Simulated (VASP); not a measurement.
These are HSE06 screened hybrid, VASP's PBE PAW potentials (set 64) (plane waves; VASP) values and carry that method's errors.

VASP input:

KPOINTS:
```
Automatic mesh
0
G
  1 1 1
```

INCAR:
```
HFSCREEN = 0.2   # 1/Angstrom
SYSTEM = Ti24O47
ISYM = 0
NELMIN = 4
EDIFF = 1E-5
ISIF = 0
LASPH = .True.
SIGMA = 0.05   # width (eV)
LCHARG = .False.
LWAVE = .False.
ISMEAR = 0
PRECFOCK = Fast
ENCUT = 400   # plane-wave cut-off (eV)
ALGO = Normal   # blocked Davidson
NELM = 50
LREAL = Auto
AEXX = 0.25
LHFCALC = .True.
PREC = Normal
LMAXMIX = 4   # l cut-off of mixed one-centre charges
GGA = PE
```

POSCAR:
```
Ti24O47
1.0
  9.3140107701   0.0000000000   0.0000000000
  0.0000000000   9.3140107701   0.0000000000
  0.0000000000   0.0000000000   8.9087617577
Ti O
24 47
Cartesian
  2.3198018426   2.3351333144   0.0003751123
  9.2456713266   0.0605863659   1.4534828970
  2.3297977172   2.3359886163   2.9689858075
  9.2516737576   0.0660588856   4.4926362493
  2.3225831544   2.3385848251   5.9414625276
  0.0972801445   9.2227886873   7.4277112507
  2.3392961845   6.9765880169   0.0277740759
  9.3066226658   4.6502218569   1.4885942059
  2.1289005367   7.1905522506   2.9731209598
  9.3068015767   4.6510619425   4.4519803604
  2.3381061120   6.9763498148   5.9188985859
  0.0056970861   4.6781278253   7.4246490367
  7.0517040868   2.2645014666   8.8867615750
  4.6693721718   0.0110835964   1.4893960951
  6.9873764318   2.3327217243   2.9722305523
  4.6658929306   0.0101184619   4.4525800626
  7.0510280219   2.2632894865   5.9647718867
  4.6355667760   9.3085656541   7.4251311210
  6.9790830364   6.9939409596   8.9087616944
  4.8229769141   4.4924796010   1.3160385820
  6.9768819913   6.9820446655   2.9736915651
  4.8226894493   4.4916970844   4.6284227443
  6.9803084715   6.9975602902   5.9442067318
  4.5561530045   4.7591787522   7.4265285725
  3.2517570940   3.2968391908   1.5090664460
  1.4003693412   1.4278529817   1.4826678802
  3.7272142721   0.9103385882   0.0087246613
  0.9051497295   3.7495082305   0.0063851020
  3.2517062767   3.2973179664   4.4347216853
  1.3998858053   1.4277422940   4.4614784546
  3.7158515915   0.9047801123   2.9721825617
  0.8818362157   3.7284152784   2.9722180969
  3.2344895802   3.2651753674   7.4264120530
  1.4155210954   1.4100687927   7.4262330065
  3.7271962168   0.9099873736   5.9355799475
  0.9049406616   3.7495114578   5.9376884500
  3.2797483322   7.8346737733   1.5349262081
  1.4826821153   6.0373292240   1.5363058902
  3.7685793354   5.5476478787   0.0653127240
  0.9356545175   8.3814546263   0.0421733459
  3.2792745583   7.8344407414   4.4097738588
  1.4832931824   6.0377791103   4.4082229521
  0.8512261347   8.4670614987   2.9726596446
  3.2643772116   7.8607224619   7.4262746086
  1.4559786490   6.0524219228   7.4268169473
  3.7687954549   5.5478607663   5.8796274260
  0.9355274762   8.3814079640   5.9030097915
  7.8629911621   3.2710897977   1.4841337555
  6.0468644155   1.4542122692   1.4846323753
  8.4119530891   0.9062224502   8.8732379633
  5.6030831114   3.7123780504   8.8111744001
  7.8631565203   3.2706759408   4.4603262827
  6.0466378308   1.4539813879   4.4593304087
  8.3670211956   0.9510020001   2.9724567805
  5.4987341711   3.8187558440   2.9726153324
  7.9098068777   3.2390987749   7.4262395776
  6.0784596134   1.4059345427   7.4267075754
  8.4113853554   0.9054908216   5.9801685584
  5.6029892942   3.7122038663   6.0425053408
  7.8886433207   7.9168318017   1.4835238171
  6.0189047975   6.0640403325   1.5087376102
  8.4074855680   5.5903092865   0.0090158878
  5.5675280777   8.4111713493   0.0064653797
  7.8887156393   7.9165925583   4.4603090433
  6.0188933356   6.0646249245   4.4355697308
  8.4112368687   5.6012065282   2.9720481427
  5.5888617868   8.4348573630   2.9721935212
  7.9060262555   7.9011541039   7.4267756089
  6.0521519264   6.0812915290   7.4266568061
  8.4077542753   5.5903229856   5.9353332710
  5.5667722308   8.4119270555   5.9376305315
```

POTCAR, in this order: Ti O (PBE.64 set). Program: vasp_gam. Read from the step before: WAVECAR.

The resulting files:

**OUTCAR**
```
 ion  position               nearest neighbor table
   1  0.249  0.251  0.000-  26 1.97  34 1.97  33 1.97  28 2.00  27 2.00  25 2.02   5 2.97   3 2.97
 Subroutine IBZKPT returns following result:
 Found      1 irreducible k-points:

 Following reciprocal coordinates:
            Coordinates               Weight
  0.000000  0.000000  0.000000      1.000000
 Subroutine IBZKPT_HF returns following result:
   k-points           NKPTS =      1   k-points in BZ     NKDIM =      1   number of bands    NBANDS=    228
   number of dos      NEDOS =    301   number of ions     NIONS =     71
   total plane-waves  NPLWV = 110592
   dimension x,y,z NGX =    48 NGY =   48 NGZ =   48
   dimension x,y,z NGXF=    96 NGYF=   96 NGZF=   96
   ions per type =              24  47
   PREC   = normal    normal or accurate (medium, high low for compatibility)
   ISTART =      1    job   : 0-new  1-cont  2-samecut
   ICHARG =      0    charge: 1-file 2-atom 10-const
   ISPIN  =      1    spin polarized calculation?
   LNONCOLLINEAR =      F non collinear calculations
   LSORBIT =      F    spin-orbit coupling
   INIWAV =      1    electr: 0-lowe 1-rand  2-diag
   ENCUT  =  400.0 eV  29.40 Ry    5.42 a.u.  15.19 15.19 14.53*2*pi/ulx,y,z
   NELM   =     50;   NELMIN=  4; NELMDL=  0     # of ELM steps
   EDIFF  = 0.1E-04   stopping-criterion for ELM
   LREAL  =      T    real-space projection
   NLSPLINE    = F    spline interpolate recip. space projectors
   LMAXMIX     =    4 max onsite mixed and CHGCAR
   VOSKOWN=      0    Vosko Wilk Nusair interpolation
   EDIFFG = 0.1E-03   stopping-criterion for IOM
   NSW    =      0    number of steps for IOM
   NBLOCK =      1;   KBLOCK =      1    inner block; outer block
   IBRION =     -1    ionic relax: 0-MD 1-quasi-New 2-CG
   NFREE  =      0    steps in history (QN), initial steepest desc. (CG)
   ISIF   =      0    stress and relaxation
   ISYM   =      0    0-nonsym 1-usesym 2-fastsym
   TEIN   =    0.0    initial temperature
   TEBEG  =    0.0;   TEEND  =   0.0 temperature during run
   SMASS  =  -3.00    Nose mass-parameter (am)
   PSTRESS=    0.0 pullay stress
   NELECT =     378.0000    total number of electrons
   EFERMI =   0.00;   METHOD = LEGACY
   ISMEAR =     0;   SIGMA  =   0.05  broadening in eV -4-tet -1-fermi 0-gaus
   IALGO  =     38    algorithm
   LDIAG  =      T    sub-space diagonalisation (order eigenvalues)
   IMIX   =      1    mixing-type and parameters
     AMIX     =   0.40;   BMIX     =  1.00
     AMIX_MAG =   1.60;   BMIX_MAG =  1.00
     AMIN     =   0.10
   GGA     = PE    functional components
   VOSKOWN =     0    Vosko Wilk Nusair interpolation
   LHFCALC =     T    Hartree Fock is set to
   NKREDX  =     1    reduce k-point grid by
   AEXX    =    0.2500 exact exchange contribution
   HFSCREEN=    0.2000 screening length (either q_TF or 0.3 A-1)
   HFRCUT  =    0.0000 spherical cutoff for potential kernel
   AGGAX   =    0.7500 GGA exchange part
   ALDAC   =    1.0000 LDA correlation
   AGGAC   =    1.0000 GGA correlation
  energy-cutoff  :      400.00
  volume of cell :      772.84
      direct lattice vectors                 reciprocal lattice vectors
     9.314010770  0.000000000  0.000000000     0.107365132  0.000000000  0.000000000
     0.000000000  9.314010770  0.000000000     0.000000000  0.107365132  0.000000000
     0.000000000  0.000000000  8.908761758     0.000000000  0.000000000  0.112249045
 k-point     1 :   0.0000 0.0000 0.0000  plane waves:    6997
 maximum number of plane-waves:      6997
```

**OSZICAR**
```
       N       E                     dE             d eps       ncg     rms          rms(c)
DAV:   1    -0.772720822587E+03   -0.77272E+03   -0.60494E+01   456   0.258E+01    0.210E+01
DAV:   2    -0.768907615146E+03    0.38132E+01   -0.13183E+01   528   0.109E+01    0.643E+00
DAV:   3    -0.769224130332E+03   -0.31652E+00   -0.41249E+00   608   0.535E+00    0.365E+00
DAV:   4    -0.769044310674E+03    0.17982E+00   -0.95206E-01   600   0.253E+00    0.121E+00
DAV:   5    -0.769072656949E+03   -0.28346E-01   -0.29150E-01   624   0.115E+00    0.828E-01
DAV:   6    -0.769082500711E+03   -0.98438E-02   -0.18199E-01   608   0.761E-01    0.603E-01
DAV:   7    -0.769104585203E+03   -0.22084E-01   -0.13717E-01   552   0.903E-01    0.721E-01
DAV:   8    -0.769107211308E+03   -0.26261E-02   -0.66936E-02   592   0.882E-01    0.709E-01
DAV:   9    -0.769107628357E+03   -0.41705E-03   -0.31272E-02   624   0.465E-01    0.449E-01
DAV:  10    -0.769107124407E+03    0.50395E-03   -0.69841E-03   576   0.208E-01    0.278E-01
DAV:  11    -0.769106292157E+03    0.83225E-03   -0.31178E-03   624   0.134E-01    0.177E-01
DAV:  12    -0.769106230835E+03    0.61323E-04   -0.93355E-04   616   0.776E-02    0.840E-02
DAV:  13    -0.769106232686E+03   -0.18515E-05   -0.64435E-04   576   0.757E-02    0.369E-02
DAV:  14    -0.769106264546E+03   -0.31859E-04   -0.16026E-04   528   0.284E-02    0.256E-02
DAV:  15    -0.769106279723E+03   -0.15178E-04   -0.10638E-04   472   0.203E-02    0.211E-02
DAV:  16    -0.769106283336E+03   -0.36125E-05   -0.57040E-05   448   0.248E-02
   1 F= -.76910628E+03 E0= -.76910626E+03  d E =-.410733E-04
```

OUTCAR:
```
------------------------ aborting loop because EDIFF is reached ----------------------------------------
  volume of cell :      772.84
      direct lattice vectors                 reciprocal lattice vectors
     9.314010770  0.000000000  0.000000000     0.107365132  0.000000000  0.000000000
     0.000000000  9.314010770  0.000000000     0.000000000  0.107365132  0.000000000
     0.000000000  0.000000000  8.908761758     0.000000000  0.000000000  0.112249045
 POSITION                                       TOTAL-FORCE (eV/Angst)
 -----------------------------------------------------------------------------------
      2.31980      2.33513      0.00038        -0.067088     -0.049367     -0.035115
      9.24567      0.06059      1.45348        -0.025875      0.031865     -0.036915
      2.32980      2.33599      2.96899        -0.028119      0.002181     -0.002488
      9.25167      0.06606      4.49264        -0.029487      0.029156      0.026494
      2.32258      2.33858      5.94146        -0.074792     -0.046286      0.039834
      0.09728      9.22279      7.42771        -0.047050      0.047760      0.003291
      2.33930      6.97659      0.02777        -0.023147      0.023450      0.007499
      9.30662      4.65022      1.48859        -0.001962     -0.044499     -0.002920
      2.12890      7.19055      2.97312        -0.356334      0.355783     -0.016186
      9.30680      4.65106      4.45198        -0.013898     -0.049962      0.003604
      2.33811      6.97635      5.91890        -0.023261      0.024309      0.005631
      0.00570      4.67813      7.42465        -0.033361     -0.020972     -0.002254
      7.05170      2.26450      8.88676         0.077220     -0.071869     -0.120769
      4.66937      0.01108      1.48940         0.034762      0.015025     -0.001321
      6.98738      2.33272      2.97223         0.136603     -0.146681     -0.002748
      4.66589      0.01012      4.45258         0.046755      0.018021     -0.010407
      7.05103      2.26329      5.96477         0.069910     -0.069695      0.113723
      4.63557      9.30857      7.42513         0.025658      0.040550      0.013284
      6.97908      6.99394      8.90876         0.048035      0.075919     -0.052124
      4.82298      4.49248      1.31604         0.146992     -0.156430     -0.259021
      6.97688      6.98204      2.97369        -0.007326      0.033964      0.012130
      4.82269      4.49170      4.62842         0.153954     -0.146552      0.267260
      6.98031      6.99756      5.94421         0.052534      0.071610      0.040414
      4.55615      4.75918      7.42653        -0.016445      0.014520      0.005071
      3.25176      3.29684      1.50907         0.000820     -0.120545     -0.050749
      1.40037      1.42785      1.48267         0.118160      0.134555      0.000135
      3.72721      0.91034      0.00872         0.245584     -0.250538      0.003142
      0.90515      3.74951      0.00639        -0.227817      0.249195      0.011316
      3.25171      3.29732      4.43472         0.001432     -0.122221      0.065060
      1.39989      1.42774      4.46148         0.120097      0.134571      0.007560
      3.71585      0.90478      2.97218         0.258632     -0.219594      0.001313
      0.88184      3.72842      2.97222        -0.230831      0.222559      0.000313
      3.23449      3.26518      7.42641        -0.108768     -0.061893     -0.005232
      1.41552      1.41007      7.42623         0.195837      0.129216     -0.003202
      3.72720      0.90999      5.93558         0.236925     -0.240604     -0.006569
      0.90494      3.74951      5.93769        -0.219626      0.246479     -0.010644
      3.27975      7.83467      1.53493        -0.250238     -0.096041      0.021678
      1.48268      6.03733      1.53631         0.091747      0.252837      0.013194
      3.76858      5.54765      0.06531         0.147680     -0.147668     -0.113650
      0.93565      8.38145      0.04217        -0.078483      0.072548     -0.143346
      3.27927      7.83444      4.40977        -0.239603     -0.085420     -0.022360
      1.48329      6.03778      4.40822         0.082038      0.238943     -0.012727
      0.85123      8.46706      2.97266         0.161812     -0.165085     -0.001504
      3.26438      7.86072      7.42627        -0.118331     -0.038903      0.002666
      1.45598      6.05242      7.42682         0.040189      0.117699     -0.003814
      3.76880      5.54786      5.87963         0.146608     -0.149029      0.108169
      0.93553      8.38141      5.90301        -0.076753      0.073541      0.142534
      7.86299      3.27109      1.48413        -0.067682     -0.123460      0.001842
      6.04686      1.45421      1.48463         0.122959      0.062570     -0.001514
      8.41195      0.90622      8.87324         0.058333     -0.066090      0.159826
      5.60308      3.71238      8.81117        -0.259607      0.263699      0.350445
      7.86316      3.27068      4.46033        -0.067277     -0.122161     -0.004245
      6.04664      1.45398      4.45933         0.123222      0.065916      0.003537
      8.36702      0.95100      2.97246         0.029697     -0.032102     -0.002621
      5.49873      3.81876      2.97262        -0.060457      0.058329     -0.005693
      7.90981      3.23910      7.42624        -0.102622     -0.182856      0.002116
      6.07846      1.40593      7.42671         0.183817      0.106512     -0.001105
      8.41139      0.90549      5.98017         0.057206     -0.061326     -0.156175
      5.60299      3.71220      6.04251        -0.260653      0.262913     -0.352253
      7.88864      7.91683      1.48352        -0.126843     -0.111405     -0.008162
      6.01890      6.06404      1.50874         0.120944     -0.000379     -0.052769
      8.40749      5.59031      0.00902         0.239598     -0.241078      0.005971
      5.56753      8.41117      0.00647        -0.249357      0.226568      0.010918
      7.88872      7.91659      4.46031        -0.132832     -0.116893      0.012407
      6.01889      6.06462      4.43557         0.119948     -0.004533      0.049304
      8.41124      5.60121      2.97205         0.220969     -0.261212      0.002091
      5.58886      8.43486      2.97219        -0.225902      0.226795     -0.000665
      7.90603      7.90115      7.42678        -0.125459     -0.190929      0.000251
      6.05215      6.08129      7.42666         0.059799      0.106977      0.000396
      8.40775      5.59032      5.93533         0.239763     -0.238932     -0.004809
      5.56677      8.41193      5.93763        -0.238955      0.216675     -0.008343
 -----------------------------------------------------------------------------------
    total drift:                                0.006205     -0.050933     -0.036654
  FREE ENERGIE OF THE ION-ELECTRON SYSTEM (eV)
  ---------------------------------------------------
  free  energy   TOTEN  =      -769.1062833358 eV

  energy  without entropy=     -769.1062422624  energy(sigma->0) =     -769.10626280

  exchange ACFDT corr.  =         0.00000000  see jH, gK, PRB 81, 115126
```
(Selected blocks of OUTCAR.)

The supercell is sampled at Γ alone, which is coarse: total energies, pressure and levels can be off, energies of defects by several tenths of an eV.

The cell is a supercell of rutile TiO2 with one oxygen atom removed: a neutral oxygen vacancy. The cell's shape comes from a PBE relaxation, and the atoms are held fixed here, not relaxed with HSE06, so sizeable forces remain. The run is not spin-polarised, so no state with unpaired spins was tried.
